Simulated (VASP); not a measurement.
Consider the following.

```
CELL_PARAMETERS angstrom
      5.95816     0.00000     0.00000
      0.00000     4.21306     0.00000
      0.00000     0.00000    27.86446
ATOMIC_POSITIONS crystal
  In 0.00000 0.00000 0.68900
  In 0.50000 0.50000 0.61340
  In 0.00000 0.00000 0.53780
  In 0.50000 0.50000 0.46220
  In 0.00000 0.00000 0.38660
  In 0.50000 0.50000 0.31100
  P  0.25000 0.00000 0.61340
  P  0.75000 0.50000 0.68900
  P  0.25000 0.00000 0.46220
  P  0.75000 0.50000 0.53780
  P  0.25000 0.00000 0.31100
  P  0.75000 0.50000 0.38660
```

The numbers are results of PBE GGA, VASP's PBE PAW potentials (set 64) (plane waves; VASP), not measurements. Numerical set-up: PREC = Normal, EDIFF = 1E-5, 400 eV cut-off, 4×5×1 Γ-centred mesh, Gaussian smearing of 0.050 eV, potentials In_d P.

### Question
The ions are relaxed. What does this cell relax into?

### Answer

```
CELL_PARAMETERS angstrom
      5.95816     0.00000     0.00000
      0.00000     4.21306     0.00000
      0.00000     0.00000    27.86446
ATOMIC_POSITIONS crystal
  In 0.94763 0.00000 0.67351
  In 0.51754 0.50000 0.61765
  In 0.01545 0.00000 0.53600
  In 0.51545 0.50000 0.46400
  In 0.01754 0.00000 0.38235
  In 0.44763 0.50000 0.32649
  P  0.26700 0.00000 0.61266
  P  0.73888 0.50000 0.69786
  P  0.26351 0.00000 0.46033
  P  0.76351 0.50000 0.53967
  P  0.23888 0.00000 0.30214
  P  0.76700 0.50000 0.38734
```

### Question
How much energy does the relaxation gain?

### Answer
The energy (σ→0) changes by -98.0 meV/atom, in 16 ionic steps.

```tsv
step	E(σ→0) (eV)	max force (eV/Å)	pressure (GPa)	volume (Å³)
1	-47.4232	1.502	-0.31	699.46
2	-47.7563	1.208	-0.26	699.46
3	-48.1322	0.735	-0.12	699.46
4	-48.1465	0.798	-0.10	699.46
5	-48.4055	0.534	-0.26	699.46
6	-48.5132	0.336	-0.41	699.46
7	-48.5545	0.214	-0.36	699.46
8	-48.5546	0.220	-0.36	699.46
9	-48.5742	0.177	-0.35	699.46
10	-48.5792	0.146	-0.29	699.46
11	-48.5910	0.082	-0.32	699.46
12	-48.5941	0.113	-0.22	699.46
13	-48.5943	0.125	-0.28	699.46
14	-48.5978	0.048	-0.26	699.46
15	-48.5978	0.046	-0.26	699.46
16	-48.5991	0.022	-0.23	699.46
```

The cell is a thin slab with vacuum, built from InP (zinc blende): (110) face.
